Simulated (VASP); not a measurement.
These are PBE GGA, VASP's PBE PAW potentials (set 64) (plane waves; VASP 6.6.1) values and carry that method's errors.

A VASP calculation is set up with these files.

**KPOINTS**
```
Regular mesh
0
G
 11 11 11
```

POSCAR:
```
Cr
1
    2.8800000000     0.0000000000     0.0000000000
    0.0000000000     2.8800000000     0.0000000000
    0.0000000000     0.0000000000     2.8800000000
Cr
2
Direct
  0.0000000000   0.0000000000   0.0000000000
  0.5000000000   0.5000000000   0.5000000000
```

**INCAR**
```
SYSTEM = Cr
PREC = Accurate
ENCUT = 400
EDIFF = 1E-6
NELM = 100
ALGO = Normal
LREAL = .FALSE.
LASPH = .TRUE.
ISMEAR = 1
SIGMA = 0.1
GGA = PE
LMAXMIX = 4
ISPIN = 2
MAGMOM = 1.5 1.5
LORBIT = 10
LWAVE = .FALSE.
LCHARG = .FALSE.
IBRION = 2
ISIF = 3
NSW = 60
EDIFFG = -0.01
```

POTCAR, in this order: Cr_pv (PBE.64 set). Program: vasp_std.

Energy and stress use the plane-wave basis of the starting cell. The moments were started parallel, and other spin orders were not tried in this run.

What does the run give for the energy per atom (σ→0), cell moment, volume per atom, band gap (on the k-mesh)?

- energy per atom (σ→0): -9.519 eV/atom
- cell moment: 0.00 μB
- band gap (on the k-mesh): none (metal, semimetal or under 0.01 eV)
- volume per atom: 11.46 Å³/atom

**OSZICAR**
```
...
   3 F= -.19038633E+02 E0= -.19038337E+02  d E =-.317297E-01  mag=     0.0000
       N       E                     dE             d eps       ncg     rms          rms(c)
DAV:   1    -0.190388950127E+02   -0.26186E-03   -0.50282E-03  4064   0.990E-01    0.132E-01
DAV:   2    -0.190386548650E+02    0.24015E-03   -0.12181E-03  4060   0.396E-01    0.224E-02
DAV:   3    -0.190386508279E+02    0.40371E-05   -0.82155E-06  4168   0.346E-02    0.132E-02
DAV:   4    -0.190386490188E+02    0.18091E-05   -0.32111E-06  3714   0.203E-02    0.184E-03
DAV:   5    -0.190386486927E+02    0.32602E-06   -0.21501E-07  2186   0.560E-03
   4 F= -.19038649E+02 E0= -.19038352E+02  d E =-.317450E-01  mag=    -0.0000
```

The crystal is bcc Cr in its two-atom cubic cell. The parallel starting moments fell to zero on both atoms, so these are values for non-magnetic Cr, not for the antiferromagnetic order. This run relaxes it. Symmetry was kept, so distortions that lower it aren't found.
